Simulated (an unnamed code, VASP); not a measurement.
**HfS2 (1T-HfS2 bilayer, AA): VASP beside the unnamed code**

Aim: how closely do two programs agree when they are given the same cell, functional and k mesh? Of the first pair: The structure shown is the start of the unnamed-code relaxation below; VASP solves that cell, so the two are compared at the walk's first step.

Main program and level: unnamed code; plane waves, with VASP 6.6.1 beside it; PBE with D3(BJ).

## 1. Starting point

The cell holds 6 atoms: 4 S and 2 Hf. Its edges and angles: a = 3.640 Å, b = 3.640 Å, c = 49.824 Å, α = 90.0°, β = 90.0°, γ = 120.0°. Vacuum lies along c.

## 2. The unnamed code: relaxation, PBE with D3(BJ)

The unnamed code runs on its PAW soft_1 files.

The two programs are compared at the cell with which this relaxation starts, whose forces are those of its first step.

File input.yaml:

```yaml
crystal:
  lattice:
    - [3.64, 0.0, 0.0]
    - [-1.82, 3.1523324698, 0.0]
    - [0.0, 0.0, 49.824318383]
  atoms:
    - { symbol: S, position: [0.6666666667, 0.3333333333, 0.4054245127] }
    - { symbol: Hf, position: [0.0, 0.0, 0.437659366] }
    - { symbol: S, position: [0.3333333333, 0.6666666667, 0.4698942194] }
    - { symbol: S, position: [0.6666666667, 0.3333333333, 0.5301057806] }
    - { symbol: Hf, position: [0.0, 0.0, 0.562340634] }
    - { symbol: S, position: [0.3333333333, 0.6666666667, 0.5945754873] }
  periodic: [true, true, false]
kpoints:
  mp_grid: { grid: [12, 12, 1] }
hamiltonian:
  xc: pbe
  dispersion: d3bj
  pseudopotentials: { kind: paw, paw: { folder: soft_1 } }
scf:
  occupations: { method: fermi_dirac, width: 0.05 }
  convergence: { dr2_threshold: 1.0e-09 }
relax:
  f_tol: 0.004
  max_steps: 90
  cell: {}
output:
  write_potential: true
  write_density: true
  volumetric_format: npy
```

On the command line:

```
$ dft run input.yaml --threads 4 --pin off --max-ram 16384MiB --backend cpu --events-out ev --progress --plain --runs-dir out
```

Numbers of over 12 decimals in the logs are rounded to 6 here.

Log:

```text
Warning: relax.cell: scf.convergence.dr2_threshold = 1e-9 eV is looser than the 1.59022901987e-10 eV advised for a relaxation that steers and ends on the stress (1e-10 eV for each atom of the cell: 6, times the square of relax.cell.stress_2d_tol = 0.05 N/m over 19.4 Å (the atoms' height at the walk's start and 5 Å past either face), 2.574e-2 GPa, over a crystal's default 0.05). What an SCF threshold leaves in a stress goes as its square root, and in the free energy as the threshold itself, and one threshold admits the most on a small cell: [figures from the program's tests cut] Set scf.convergence.dr2_threshold to 1.59022901987e-10 eV or tighter. [rest of the remark cut]
Engine: dft, aarch64-unknown-linux-gnu
Pseudopotentials: kind: paw
Pseudopotential: S, paw, valence charge 6, recommended cutoff 420 eV (normal), soft_1/S.paw
Pseudopotential: Hf, paw, valence charge 26, recommended cutoff 420 eV (normal), soft_1/Hf.paw
Functional definition: PBE
  parameter kappa = 0.804
  parameter beta = 0.066725
  exchange = pbe_x(kappa = kappa, mu = beta*pi^2/3)
  correlation = pbe_c(beta = beta)
Crystal: 6 atoms, lattice volume = 571.709 Å³
Basis set: ecut = 420 eV, 11003 PW (Γ), exchange–correlation on 50×50×720 points (8 copies of the dense FFT grid, shifted against one another)
Bands: 46, of which v1, the nominal top of the filled ones, is band 38 counted from 1 (37 counted from 0)
Symmetry: 12 space group operations
Space group: P-3m1 (ITA 164), of the structure as read, at distance tolerance 8.3e-5 Å
k-points: 19 of 144
Non-local potential: S, projectors of the file, l = 0: 2, l = 1: 2, l = 2: 1
Non-local potential: Hf, projectors of the file, l = 0: 3, l = 1: 2, l = 2: 2, l = 3: 3
PAW form: soft (Blöchl's): semilocal exchange-correlation on the pseudo side does not see the compensation charge
PAW one-centre angular grid: S, 110 points (default); XC on 64 Gauss nodes
PAW one-centre angular grid: Hf, 590 points (default); XC on 64 Gauss nodes
Initial density: superposition of atomic densities (neutral atoms: chi_scale 0, normalization atom)
Initial wavefunctions: pseudopotential atomic-orbital guess
Functional: x = pbe(κ = 0.804, μ = 0.219515), c = pbe(β = 0.066725)
SCF iter   1: F=—  HF=-35065.062494 eV  |F-HF|=—  |Δ(HF+E_count)|=         —  Δρ=2.61e-2  dr2=7.42e0  ethr=3.10e-3  ⟨swp⟩=12.8  Hψ=5433  notcnv=0  defer=5
preconditioner: auto → Resta (q_TF=auto, 1.949 Å⁻¹)  ε∞=2.1  [insulator: Δε(μ)=1.854 eV  Ē_g=11.380 eV  σ=0.050 eV  W_gap=1.00  n_scr=30 (ndim 8)  ℏωp=12.0 eV  f_vac=0.738  D(μ)=0.00/eV (n_scr^D=0)  ε∞_Penn≈2.1  vacuum switching on, ρ_ref=9.4e-3 e/Å³]
SCF iter   2: F=—  HF=-35063.408192 eV  |F-HF|=—  |Δ(HF+E_count)|=    1.65e0  Δρ=1.18e-2  dr2=1.61e0  ethr=3.10e-3  ⟨swp⟩=4.2  Hψ=2248  notcnv=0  defer=44
SCF iter   3: F=—  HF=-35063.128920 eV  |F-HF|=—  |Δ(HF+E_count)|=   2.79e-1  Δρ=6.34e-3  dr2=2.39e-1  ethr=2.12e-3  ⟨swp⟩=4.2  Hψ=1925  notcnv=0  defer=44
SCF iter   4: F=—  HF=-35063.111372 eV  |F-HF|=—  |Δ(HF+E_count)|=   1.75e-2  Δρ=2.50e-3  dr2=2.50e-2  ethr=3.14e-4  ⟨swp⟩=3.5  Hψ=1793  notcnv=0  defer=44
SCF iter   5: F=—  HF=-35063.115614 eV  |F-HF|=—  |Δ(HF+E_count)|=   4.24e-3  Δρ=6.51e-4  dr2=9.82e-3  ethr=3.29e-5  ⟨swp⟩=3.3  Hψ=1905  notcnv=0  defer=44
SCF iter   6: F=—  HF=-35063.114979 eV  |F-HF|=—  |Δ(HF+E_count)|=   6.35e-4  Δρ=2.28e-4  dr2=1.02e-3  ethr=1.29e-5  ⟨swp⟩=2.8  Hψ=1357  notcnv=0  defer=44
SCF iter   7: F=—  HF=-35063.114966 eV  |F-HF|=—  |Δ(HF+E_count)|=   1.26e-5  Δρ=1.12e-4  dr2=7.03e-5  ethr=1.35e-6  ⟨swp⟩=3.4  Hψ=1808  notcnv=0  defer=44
SCF iter   8: F=—  HF=-35063.115021 eV  |F-HF|=—  |Δ(HF+E_count)|=   5.47e-5  Δρ=3.35e-5  dr2=3.92e-6  ethr=9.25e-8  ⟨swp⟩=2.9  Hψ=1946  notcnv=0  defer=44
SCF iter   9: F=—  HF=-35063.115072 eV  |F-HF|=—  |Δ(HF+E_count)|=   5.03e-5  Δρ=1.50e-5  dr2=7.51e-7  ethr=5.16e-9  ⟨swp⟩=3.2  Hψ=2027  notcnv=0  defer=44
SCF iter  10: F=—  HF=-35063.115073 eV  |F-HF|=—  |Δ(HF+E_count)|=   1.01e-6  Δρ=5.55e-6  dr2=1.76e-7  ethr=9.88e-10  ⟨swp⟩=2.7  Hψ=1812  notcnv=0  defer=44
SCF iter  11: F=—  HF=-35063.115073 eV  |F-HF|=—  |Δ(HF+E_count)|=   9.17e-9  Δρ=1.62e-6  dr2=1.26e-8  ethr=2.32e-10  ⟨swp⟩=2.8  Hψ=1848  notcnv=0  defer=44
SCF iter  12: F=-35063.115073 eV  HF=-35063.115073 eV  |F-HF|=4.22e-10  |Δ(HF+E_count)|=   3.70e-9  Δρ=3.73e-7  dr2=7.90e-10  ethr=1.32e-12  ⟨swp⟩=10.9  Hψ=9000  notcnv=0
SCF 1 converged in 12 iterations: F = -35063.115073 eV  dr2 = 7.90e-10
[...]
SCF 6 converged in 9 iterations: F = -35063.720331 eV  dr2 = 3.15e-10
relax step   6: F+E_penalty+E_count = -35063.72033145 eV  Δ(F+E_penalty+E_count) = -2.809e-4 eV  max|allowed force component| = 1.410e-3 eV/Å  Δτ_max = 0.0138 Å  P = -0.007 N/m  Ω = 562.875 Å³  energy of the carried Pulay correction = +3.302e-4 eV  fix = [c, alpha, beta]  reactions: c -0.000 N/m  (9 SCF iters, accepted)
Initial wavefunctions: pseudopotential atomic-orbital guess (no wavefunctions were taken with the density)
iter 1 solved again at ethr=5.75e-7 eV; its pass at ethr=3.10e-3 eV (dr2=4.37e-4 eV) is discarded
SCF iter   1: F=—  HF=-35063.719910 eV  |F-HF|=—  |Δ(HF+E_count)|=         —  Δρ=7.97e-6  dr2=1.92e-7  ethr=5.75e-7  ⟨swp⟩=5.6  Hψ=9726  notcnv=0
eigensolver tolerance schedule: the retry pair's looser diagonalisation over-reported the residual by 2277.56 of it (diagonalisation noise at 0.73 of the residual, at the tolerance the schedule requests for it); recorded, not acted on — ethr = c·dr2/N_el stays at c = 1.0e-1
SCF iter   2: F=—  HF=-35063.719940 eV  |F-HF|=—  |Δ(HF+E_count)|=   2.99e-5  Δρ=5.59e-6  dr2=1.81e-7  ethr=2.52e-10  ⟨swp⟩=5.9  Hψ=3596  notcnv=0
SCF iter   3: F=—  HF=-35063.719940 eV  |F-HF|=—  |Δ(HF+E_count)|=   2.55e-8  Δρ=2.70e-6  dr2=1.48e-8  ethr=2.38e-10  ⟨swp⟩=2.7  Hψ=1661  notcnv=0
SCF iter   4: F=—  HF=-35063.719940 eV  |F-HF|=—  |Δ(HF+E_count)|=   1.44e-8  Δρ=6.41e-7  dr2=2.32e-9  ethr=1.95e-11  ⟨swp⟩=3.2  Hψ=1921  notcnv=0
SCF iter   5: F=-35063.719940 eV  HF=-35063.719940 eV  |F-HF|=8.37e-10  |Δ(HF+E_count)|=  4.58e-10  Δρ=2.95e-7  dr2=7.45e-10  ethr=1.32e-12  ⟨swp⟩=19.6  Hψ=8881  notcnv=0
SCF 7 converged in 5 iterations: F = -35063.719940 eV  dr2 = 7.45e-10
relax step   7: F+E_penalty+E_count = -35063.71993966 eV  Δ(F+E_penalty+E_count) = +3.918e-4 eV  max|allowed force component| = 1.422e-3 eV/Å  Δτ_max = 0.0000 Å  P = -0.001 N/m  Ω = 562.875 Å³  fix = [c, alpha, beta]  reactions: c -0.000 N/m  stress off target by 9.37e-4 N/m on what of the cell is left free  SCF on the basis re-selected at this cell (its energy is not comparable with the rows above)  (5 SCF iters)
basis re-selected at this cell: Δ(F+E_penalty+E_count) = +3.918e-4 eV, ΔP = +0.006 N/m vs the last step (what re-selecting the basis moved, of the pressure what is left beyond the Pulay correction that the steps carried, after the strain that the cell walked since its last selection, with what the two solves' SCF thresholds leave and, on support functions, any second-order correction that the steps lacked; it is no m [...]
WARN: The output density's exchange-correlation potential varies sharply where the density is thin. Do not read a vacuum level from v_tot or v_xc, or from such a field of the output density. On a cell that repeats whose density bears no net charge and no dipole along the vacuum's axis use v_es (v_loc + v_h of the components); under efield.dipole_correction with no amplitude use v_es + v_field, which holds any externa [...]
SCF converged after 5 iterations
Free energy (F): -35063.719940 eV
Harris-Foulkes:  -35063.719940 eV  (|F-HF|=8.37e-10)
Internal energy: -35063.719939 eV  (E = F + TS)
E sigma→0 (E₀):  -35063.719939 eV
Entropy (-TS):   -0.000001 eV (-0.000 meV/atom)
Fermi energy:    -5.774078 eV
--- Per-component energies (eV) ---
  E_band       = -1579.984004
  E_kinetic    = 1232.989532
  E_local      = -431999.872015  (includes V_loc(G=0)·N_el)
  E_nonlocal   = 260.145286
  E_hartree    = 214962.026157
  E_xc         = -888.047808
  E_vxc        = -839.444964  (∫ρ·V_xc dr)
  E_paw        = -17829.705501  (= ΣΔE_a)
  E_vpaw       = -157.861974  (= ΣTr[D̂ρ^β])
  E_aug_tail   = 0.000164  (compensation charges beyond the density's cutoff)
  E_ewald      = 199200.431109
  E_disp       = -1.686862  (pairwise vdW)
  E_smearing   = -0.000001  (= −TS)
  E_closure    = 0.000000  (closes the sum)
  Σ components = -35063.719940   (vs F -35063.719940, Δ=0.00e0)
--- Forces (eV/Å), atoms counted from 1 ---
  atom   1  S      0.00000000     0.00000000     0.00114451
  atom   2  Hf     0.00000000    -0.00000000     0.00142155
  atom   3  S     -0.00000000    -0.00000000     0.00026344
  atom   4  S     -0.00000000     0.00000000    -0.00026344
  atom   5  Hf     0.00000000     0.00000000    -0.00142155
  atom   6  S      0.00000000    -0.00000000    -0.00114451
  max |Σ_I F_I| component: 1.85e-17 eV/Å
--- 2D stress c σ (N/m, compression-positive) ---
       -0.000937      -0.000000       0.000000
       -0.000000      -0.000937       0.000000
        0.000000       0.000000      -0.000000
  P = ½ c Tr σ = -0.0009 N/m
--- Band table (eV; the first three rows and the last of 19) ---
  k-point 0: bands = [... 34 lower, -6.3989, -6.3989, -6.3144, -6.3144, -4.2983, -4.2983, -4.2714, -4.2714, ... 4 higher]
  k-point 1: bands = [... 34 lower, -6.8302, -6.6094, -6.5914, -6.5103, -4.2788, -4.2460, -4.0439, -4.0160, ... 4 higher]
  k-point 2: bands = [... 34 lower, -7.0881, -7.0018, -6.8876, -6.5595, -4.4423, -4.4215, -3.5120, -3.5014, ... 4 higher]
  k-point 18: bands = [... 34 lower, -8.3512, -8.1601, -8.1601, -8.0284, -3.5673, -3.4599, -2.8458, -2.8458, ... 4 higher]
  the weakly bound empty levels are not read free of the cell's end (no_gap_told)
--- Relaxed structure (6 steps of the walk, 5 accepted, 1 SCFs on fresh bases) ---
  F+E_penalty+E_count = -35063.71993966 eV   max|allowed force component| = 1.422e-3 eV/Å   (the final SCF, on the basis selected at the relaxed cell)
  cell:  # Å, volume = 562.8753 Å³
    - [3.611770, 0, 0]
    - [-1.805885, 3.127885, 0]
    - [0, 0, 49.824318383]
  atoms:
    - { symbol: S, position: [0.666667, 0.333333, 0.412595] }
    - { symbol: Hf, position: [-4.256444328956459e-18, 0, 0.441861] }
    - { symbol: S, position: [0.333333, 0.666667, 0.471064] }
    - { symbol: S, position: [0.666667, 0.333333, 0.528936] }
    - { symbol: Hf, position: [4.25644432895646e-18, 0, 0.558139] }
    - { symbol: S, position: [0.333333, 0.666667, 0.587405] }
```

Elapsed: 76 s, on 4 threads of Arm Neoverse V1, shared host; peak memory 1.2 GiB.

## 3. VASP: single point, PBE with D3(BJ), start cell, pair 1

The same cell, functional, mesh and smearing now go to VASP, with its own data sets.

Lines of VASP's logs that name or quote its potential files are left out.

File INCAR:

```
SYSTEM = HfS2
PREC = Accurate
ENCUT = 400
EDIFF = 1E-06
NELM = 120
ISMEAR = -1
SIGMA = 0.05
LREAL = .FALSE.
ALGO = Normal
GGA = PE
IVDW = 12
NBANDS = 28
LASPH = .TRUE.
LORBIT = 11
LWAVE = .FALSE.
LCHARG = .FALSE.
ISIF = 2
LDIPOL = .TRUE.
IDIPOL = 3
DIPOL = 0.5 0.5 0.5
LVHAR = .TRUE.
GGA_COMPAT = .FALSE.
EFERMI = MIDGAP
NELMDL = -8
KPAR = 2
```

File POSCAR:

```
HfS2
1.0
    3.6400000000      0.0000000000      0.0000000000
   -1.8200000000      3.1523320000      0.0000000000
    0.0000000000      0.0000000000     49.8243180000
S Hf
4 2
Direct
    0.6666666667      0.3333333333      0.4054245158
    0.3333333333      0.6666666667      0.4698942191
    0.6666666667      0.3333333333      0.5301057809
    0.3333333333      0.6666666667      0.5945754842
    0.0000000000      0.0000000000      0.4376593674
    0.0000000000      0.0000000000      0.5623406326
```

File KPOINTS:

```
Automatic mesh
0
Gamma
12 12 1
0 0 0
```

Potentials, in the order of the species: S and Hf_pv (PBE family, release 64).

On the command line:

```
$ mpirun -np 2 vasp_std
```

Log:

```text
[banner, memory and clock lines left out]
running    2 mpi-ranks, on    1 nodes
 distrk:  each k-point on    1 cores,    2 groups
 distr:  one band on    1 cores,    1 groups

 POSCAR found type information on POSCAR S Hf
 POSCAR found :  2 types and       6 ions
 LDA part: xc-table for (Slater+PW92), standard interpolation
 POSCAR, INCAR and KPOINTS ok, starting setup
 FFT: planning ... GRIDC
 FFT: planning ... GRID_SOFT
 FFT: planning ... GRID
 WAVECAR not read
 entering main loop
       N       E                     dE             d eps       ncg     rms          rms(c)
DAV:   1     0.266187902340E+03    0.26619E+03   -0.16348E+04  1368   0.935E+02
DAV:   2    -0.793317221158E+01   -0.27412E+03   -0.26816E+03  1520   0.203E+02
DAV:   3    -0.480719824666E+02   -0.40139E+02   -0.39947E+02  1220   0.773E+01
DAV:   4    -0.493013580571E+02   -0.12294E+01   -0.12244E+01  1380   0.166E+01
DAV:   5    -0.493340896949E+02   -0.32732E-01   -0.32698E-01  1476   0.259E+00
DAV:   6    -0.493350546269E+02   -0.96493E-03   -0.96464E-03  1452   0.427E-01
DAV:   7    -0.493350941166E+02   -0.39490E-04   -0.39488E-04  1504   0.780E-02
DAV:   8    -0.493350950569E+02   -0.94029E-06   -0.94030E-06  1332   0.128E-02    0.577E+01
DAV:   9    -0.454398913890E+02    0.38952E+01   -0.14510E+01  1152   0.137E+01    0.443E+01
DAV:  10    -0.454683700038E+02   -0.28479E-01   -0.50748E+00  1232   0.113E+01    0.109E+01
DAV:  11    -0.452821368742E+02    0.18623E+00   -0.82609E-01  1156   0.466E+00    0.356E+00
DAV:  12    -0.452561359505E+02    0.26001E-01   -0.18500E-01  1256   0.200E+00    0.111E+00
DAV:  13    -0.452558794731E+02    0.25648E-03   -0.15086E-02  1324   0.628E-01    0.503E-01
DAV:  14    -0.452558969628E+02   -0.17490E-04   -0.17767E-03  1376   0.201E-01    0.544E-01
[...]
DAV:  21    -0.452560905869E+02   -0.44384E-04   -0.15517E-06   932   0.388E-03    0.134E-03
DAV:  22    -0.452561154961E+02   -0.24909E-04   -0.72583E-07   788   0.284E-03    0.325E-03
DAV:  23    -0.452561342635E+02   -0.18767E-04   -0.27303E-07   680   0.176E-03    0.131E-03
DAV:  24    -0.452561451651E+02   -0.10902E-04   -0.30642E-07   744   0.140E-03    0.410E-04
DAV:  25    -0.452561492897E+02   -0.41246E-05   -0.69012E-08   608   0.779E-04    0.249E-04
DAV:  26    -0.452561518195E+02   -0.25298E-05   -0.67889E-08   628   0.581E-04    0.299E-04
DAV:  27    -0.452561534219E+02   -0.16024E-05   -0.43073E-08   612   0.459E-04    0.153E-04
DAV:  28    -0.452561538800E+02   -0.45817E-06   -0.13124E-08   544   0.270E-04
   1 F= -.46822684E+02 E0= -.46822673E+02  d E =-.227535E-04
```

Hardware: 2 MPI ranks of Intel Xeon Platinum 8259CL at 2.50GHz (Skylake/Cascade Lake), shared host.

OUTCAR, selected parts (step 3):

```text
ion  position               nearest neighbor table
   1  0.667  0.333  0.405-   5 2.64   5 2.64   5 2.64
   2  0.333  0.667  0.470-   5 2.64   5 2.64   5 2.64
   3  0.667  0.333  0.530-   6 2.64   6 2.64   6 2.64
   4  0.333  0.667  0.595-   6 2.64   6 2.64   6 2.64
   5  0.000  0.000  0.438-   1 2.64   2 2.64   1 2.64   1 2.64   2 2.64   2 2.64
   6  0.000  0.000  0.562-   4 2.64   3 2.64   4 2.64   4 2.64   3 2.64   3 2.64

  LATTYP: Found a hexagonal cell.
 ALAT       =     3.6400000000
 C/A-ratio  =    13.6879994505

 Subroutine GETGRP returns: Found 12 space group operations
 (whereof 12 operations were pure point group operations)

The static configuration has the point symmetry D_3d.

 Found     19 irreducible k-points:

   k-points           NKPTS =     19   k-points in BZ     NKDIM =     19   number of bands    NBANDS=     28

   dimension x,y,z NGX =    24 NGY =   24 NGZ =  336
   dimension x,y,z NGXF=    48 NGYF=   48 NGZF=  672

   ENCUT  =  400.0 eV  29.40 Ry    5.42 a.u.   5.94  5.94 81.25*2*pi/ulx,y,z

   NELECT =      44.0000    total number of electrons

 k-points in reciprocal lattice and weights: Automatic mesh
   0.00000000  0.00000000  0.00000000       0.007
   0.08333333 -0.00000000  0.00000000       0.042
   0.16666667 -0.00000000  0.00000000       0.042
   0.25000000  0.00000000  0.00000000       0.042
   0.33333333  0.00000000  0.00000000       0.042
   0.41666667  0.00000000  0.00000000       0.042
   0.50000000  0.00000000  0.00000000       0.021
   0.08333333  0.08333333  0.00000000       0.042
   0.16666667  0.08333333  0.00000000       0.083
[...]
0.33333333  0.25000000  0.00000000       0.083
   0.33333333  0.33333333  0.00000000       0.014

 dipolmoment           0.000000      0.000000     -0.000000 electrons x Angstroem

 average (electrostatic) potential at core
       1 -94.5010       2 -94.5364       3 -94.5364       4 -94.5010       5 -46.9854
       6 -46.9854

 E-fermi :  -3.6085

 k-point     1 :       0.0000    0.0000    0.0000
  band No.  band energies     occupation
    ...
     18      -4.6909      2.00000
     19      -4.0443      1.99967
     20      -4.0443      1.99967
     21      -3.9776      1.99875
     22      -3.9776      1.99875
     23      -2.0246      0.00000
     24      -2.0246      0.00000
     25      -2.0099      0.00000
     26      -2.0099      0.00000
     27      -1.9024      0.00000
    ...

 k-point     2 :       0.0833   -0.0000    0.0000
  band No.  band energies     occupation
    ...
     18      -4.6655      2.00000
     19      -4.4834      2.00000
     20      -4.4565      2.00000
     21      -4.2217      1.99999
     22      -4.1450      1.99996
     23      -2.0700      0.00000
     24      -2.0595      0.00000
     25      -1.8183      0.00000
     26      -1.8057      0.00000
     27      -1.7297      0.00000
    ...

 k-point     3 :       0.1667   -0.0000    0.0000
  band No.  band energies     occupation
    ...
     18      -5.4311      2.00000
     19      -4.9769      2.00000
     20      -4.5618      2.00000
     21      -4.5486      2.00000
     22      -4.4730      2.00000
     23      -2.3246      0.00000
     24      -2.2974      0.00000
     25      -1.3877      0.00000
     26      -1.3861      0.00000
     27      -1.3779      0.00000
    ...

 Edisp (eV)   -1.56653

  Total      -6.42501    -6.42501   -12.01189     0.00000     0.00000    -0.00000
  in kB     -18.00569   -18.00568   -33.66257     0.00000     0.00000    -0.00000
  external pressure =      -23.22 kB  Pullay stress =        0.00 kB

  energy-cutoff  :      400.00
  volume of cell :      571.71
      direct lattice vectors                 reciprocal lattice vectors
     3.640000000  0.000000000  0.000000000     0.274725275  0.158612735  0.000000000
    -1.820000000  3.152332000  0.000000000     0.000000000  0.317225470  0.000000000
     0.000000000  0.000000000 49.824318000     0.000000000  0.000000000  0.020070521

 POSITION                                       TOTAL-FORCE (eV/Angst)
 -----------------------------------------------------------------------------------
      1.82000      1.05078     20.20000         0.000000      0.000000      1.814917
     -0.00000      2.10155     23.41216        -0.000000     -0.000000     -1.781047
      1.82000      1.05078     26.41216         0.000000      0.000000      1.781047
     -0.00000      2.10155     29.62432        -0.000000     -0.000000     -1.814917
      0.00000      0.00000     21.80608         0.000000     -0.000000      0.033636
      0.00000      0.00000     28.01824         0.000000     -0.000000     -0.033636
 -----------------------------------------------------------------------------------
    total drift:                                0.000000      0.000000     -0.000000

  FREE ENERGIE OF THE ION-ELECTRON SYSTEM (eV)
  ---------------------------------------------------
  free  energy   TOTEN  =       -46.8226842683 eV

  energy  without entropy=      -46.8226615149  energy(sigma->0) =      -46.82267289

 vacuum level on the upper side and lower side of the slab         2.269         2.269

 total charge
# of ion       s       p       d       tot
------------------------------------------
    1        1.348   2.359   0.000   3.707
    2        1.349   2.358   0.000   3.706
    3        1.349   2.358   0.000   3.706
    4        1.348   2.359   0.000   3.707
    5        0.294   6.439   1.317   8.049
    6        0.294   6.439   1.317   8.049
--------------------------------------------------
tot          5.980  22.312   2.634  30.925

[... 3 further parts left out ...]
```

(Continued in part 2 of 2.)

[Lines on the potential files, build, host, timing and source positions are cut from VASP's logs without a mark.]

[Logs are printed without paths, hosts, clocks, repeated set-up lines and the standing remarks that a program may print on its own settings, such as how far it seeks lower states.]

[Hosts, paths, dates, database ids (printed as entryN), source tags and the programs' standing remarks are cut or masked in the printed files.]

[VASP runs that did not converge can be left out without a line of their own.]
